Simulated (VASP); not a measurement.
# Ge5I in VASP: a series of runs, part 2 of 2

VASP 6.6.1.

### Step 3. Work function, PBEsol

File INCAR:

```
PREC = Accurate
ENCUT = 520
EDIFF = 1E-7
ISMEAR = 0
SIGMA = 0.03
LREAL = False
LASPH = True
NELM = 100
ALGO = Fast
ISIF = 2
LWAVE = False
LCHARG = True
LDIPOL = True
IDIPOL = 3
DIPOL = 0.5 0.5 0.500
GGA = PS
LVHAR = True
LVACPOTAV = True
KPAR = 4
```

File KPOINTS:

```
regular mesh
0
Gamma
  7 7 1
```

File POSCAR:

```
Ge5I                                    
1.0
    4.0125481200      0.0000000000      0.0000000000
   -2.0062741100      3.4749685900      0.0000000000
    0.0000000000      0.0000000000     33.0239498500
  Ge              I             
    10     2
Direct
     0.0000000000000000    0.0000000000000000    0.2894231801132819
     0.6666669999999968    0.3333330000000032    0.3134816352533784
     0.6666669999999968    0.3333330000000032    0.3880349474085709
     0.3333330000000032    0.6666669999999968    0.4130369472612012
     0.3333330000000032    0.6666669999999968    0.4875939840052744
     0.0000000000000000    0.0000000000000000    0.5124060159947257
     0.0000000000000000    0.0000000000000000    0.5869660827388009
     0.6666669999999968    0.3333330000000032    0.6119680725914304
     0.6666669999999968    0.3333330000000032    0.6865183647466215
     0.3333330000000032    0.6666669999999968    0.7105768198867183
     0.3333330000000032    0.6666669999999968    0.7870201350255910
     1.0000000000000000    0.0000000000000000    0.2129798649744089
```

Potentials or basis: VASP PAW PBE potentials, release 64 (Ge_d, I).

The run is started by

```sh
$ cat potpaw_PBE.64/Ge_d/POTCAR potpaw_PBE.64/I/POTCAR > POTCAR
$ mpirun -np 4 vasp_std > vasp.out
```

OUTCAR:

```text
PREC = Accurate
   ENCUT = 520
   EDIFF = 1E-7
   ISMEAR = 0
   LREAL = False
   LASPH = True
   NELM = 100
   ISIF = 2
   GGA = PS

 ion  position               nearest neighbor table
   1  0.000  0.000  0.289-   2 2.45   2 2.45   2 2.45  12 2.52
   2  0.667  0.333  0.313-   1 2.45   1 2.45   1 2.45   3 2.46
   3  0.667  0.333  0.388-   4 2.46   4 2.46   4 2.46   2 2.46
   4  0.333  0.667  0.413-   3 2.46   3 2.46   3 2.46   5 2.46
   5  0.333  0.667  0.488-   6 2.46   6 2.46   6 2.46   4 2.46
   6  0.000  0.000  0.512-   5 2.46   5 2.46   5 2.46   7 2.46
   7  0.000  0.000  0.587-   8 2.46   8 2.46   8 2.46   6 2.46
   8  0.667  0.333  0.612-   7 2.46   7 2.46   7 2.46   9 2.46
   9  0.667  0.333  0.687-  10 2.45  10 2.45  10 2.45   8 2.46
  10  0.333  0.667  0.711-   9 2.45   9 2.45   9 2.45  11 2.52
  11  0.333  0.667  0.787-  10 2.52
  12  0.000  0.000  0.213-   1 2.52

  LATTYP: Found a hexagonal cell.
 ALAT       =     4.0125481200
 C/A-ratio  =     8.2301691749

  Lattice vectors:

 A1 = (   4.0125481200,   0.0000000000,   0.0000000000)
[... 930 lines left out ...]

------------------------ aborting loop because EDIFF is reached ----------------------------------------

  FORCE on cell =-STRESS in cart. coord.  units (eV):
  Direction    XX          YY          ZZ          XY          YZ          ZX
  --------------------------------------------------------------------------------------
  -------------------------------------------------------------------------------------
  Total        2.2575669      2.2575669     -0.5810395     -0.0000000      0.0000000     -0.0000000
  in kB        7.8550881      7.8550880     -2.0216969     -0.0000001      0.0000000     -0.0000000
  external PRESSURE =       4.5628264 kB  Pullay stress =       0.0000000 kB

 VOLUME and BASIS-vectors are now :
 -----------------------------------------------------------------------------
  energy-cutoff  :      520.00
  volume of cell :      460.47
      direct lattice vectors                 reciprocal lattice vectors
     4.012548120  0.000000000  0.000000000     0.249218195  0.143886196  0.000000000
    -2.006274110  3.474968590  0.000000000     0.000000000  0.287772385  0.000000000
     0.000000000  0.000000000 33.023949850     0.000000000  0.000000000  0.030281054

 POSITION                                       TOTAL-FORCE (eV/Angst)
 -----------------------------------------------------------------------------------
      0.00000      0.00000      9.55790        -0.000000     -0.000000      0.007620
      2.00628      1.15832     10.35240         0.000000     -0.000000      0.007763
      2.00628      1.15832     12.81445        -0.000000      0.000000      0.009891
     -0.00000      2.31665     13.64011         0.000000      0.000000      0.005977
     -0.00000      2.31665     16.10228         0.000000     -0.000000     -0.004587
      0.00000      0.00000     16.92167        -0.000000     -0.000000      0.004587
      0.00000      0.00000     19.38394        -0.000000     -0.000000     -0.005977
      2.00628      1.15832     20.20960         0.000000     -0.000000     -0.009891
      2.00628      1.15832     22.67155        -0.000000     -0.000000     -0.007763
     -0.00000      2.31665     23.46605         0.000000      0.000000     -0.007620
     -0.00000      2.31665     25.99051        -0.000000      0.000000     -0.007826
      0.00000      0.00000      7.03344         0.000000     -0.000000      0.007826
 -----------------------------------------------------------------------------------
    total drift:                                0.000075     -0.000043     -0.229215

  FREE ENERGIE OF THE ION-ELECTRON SYSTEM (eV)
  ---------------------------------------------------
  free  energy   TOTEN  =       -53.1233428233 eV

  energy  without entropy=      -53.1224227463  energy(sigma->0) =      -53.12288278

 vacuum level on the upper side and lower side of the slab         6.171         6.186
```

Wall time 5.9 min (4 MPI ranks of Intel Xeon Platinum 8488C (Sapphire Rapids), shared host); peak memory 0.64 GiB.

What came out:

| Item | Value |
| --- | --- |
| Free energy | -53.1233 eV |
| Largest force | 0.010 eV/Å |
| Band gap on the k mesh | none (metal or under the smearing width) |
| Work function of the upper face | 4.69 eV |
| Work function of the lower face | 4.70 eV |

Forces in eV/Å, atoms in the order of the input:
```
Ge   0.000  0.000  0.008
Ge   0.000  0.000  0.008
Ge   0.000  0.000  0.010
Ge   0.000  0.000  0.006
Ge   0.000  0.000 -0.005
Ge   0.000  0.000  0.005
Ge   0.000  0.000 -0.006
Ge   0.000  0.000 -0.010
Ge   0.000  0.000 -0.008
Ge   0.000  0.000 -0.008
I    0.000  0.000 -0.008
I    0.000  0.000  0.008
```

Caveat: the PAW data sets were made with another functional, which shifts forces and pressure a little. Spin-orbit coupling is left out, which matters for the levels of I.
